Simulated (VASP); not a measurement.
All values below come from PBE GGA, VASP's PBE PAW potentials (set 64) (plane waves; VASP).

VASP input:

File POSCAR:
```
V(100) slab
1.0
  2.9944293428   0.0000000000   0.0000000000
  0.0000000000   2.9944293428   0.0000000000
  0.0000000000   0.0000000000  29.7960543517
V
10
direct
  0.5000000000   0.0000000000   0.2738810000
  0.0000000000   0.5000000000   0.3241290000
  0.5000000000   0.0000000000   0.3743780000
  0.0000000000   0.5000000000   0.4246270000
  0.5000000000   0.0000000000   0.4748760000
  0.0000000000   0.5000000000   0.5251240000
  0.5000000000   0.0000000000   0.5753730000
  0.0000000000   0.5000000000   0.6256220000
  0.5000000000   0.0000000000   0.6758710000
  0.0000000000   0.5000000000   0.7261190000
```

### INCAR
```
SYSTEM = V(100) slab
PREC = Normal
ENCUT = 400
EDIFF = 1E-5
NELM = 100
ALGO = Normal
LREAL = .FALSE.
LASPH = .TRUE.
ISMEAR = 1
SIGMA = 0.1
GGA = PE
LMAXMIX = 4
LWAVE = .TRUE.
LCHARG = .FALSE.
NELMIN = 4
LDIPOL = .TRUE.
IDIPOL = 3
DIPOL = 0.5 0.5 0.5
IBRION = 2
ISIF = 2
NSW = 50
EDIFFG = -0.03
```

KPOINTS:
```
Automatic mesh
0
Gamma
9 9 1
0 0 0
```

POTCAR, in this order: V_sv (PBE.64 set). Program: vasp_std.

Problem. What does the run give for the energy per atom (σ→0), band gap (on the k-mesh)?

Solution. 
```
Property                                                    Result
------------------------  ----------------------------------------
energy per atom (σ→0)                       -841.2 kJ/mol of atoms
band gap (on the k-mesh)  none (metal, semimetal or under 0.01 eV)
```

**OSZICAR**
```
...
DAV:   3    -0.871869090500E+02    0.32287E-01   -0.15174E-01  3128   0.237E+00    0.665E-01
DAV:   4    -0.871825146424E+02    0.43944E-02   -0.26979E-02  3088   0.106E+00    0.170E-01
DAV:   5    -0.871827614554E+02   -0.24681E-03   -0.47897E-03  3136   0.446E-01    0.200E-01
DAV:   6    -0.871826627756E+02    0.98680E-04   -0.39204E-03  3054   0.395E-01    0.176E-01
DAV:   7    -0.871825010411E+02    0.16173E-03   -0.18214E-03  3036   0.280E-01    0.903E-02
DAV:   8    -0.871824455729E+02    0.55468E-04   -0.48969E-04  2948   0.135E-01    0.249E-02
DAV:   9    -0.871824499813E+02   -0.44084E-05   -0.25868E-05  1886   0.347E-02
   8 F= -.87182450E+02 E0= -.87181302E+02  d E =-.115114E-02
```

The cell is a thin slab with vacuum, built from V (bcc): (100) face. The run is not spin-polarised, so no magnetic state was tried.
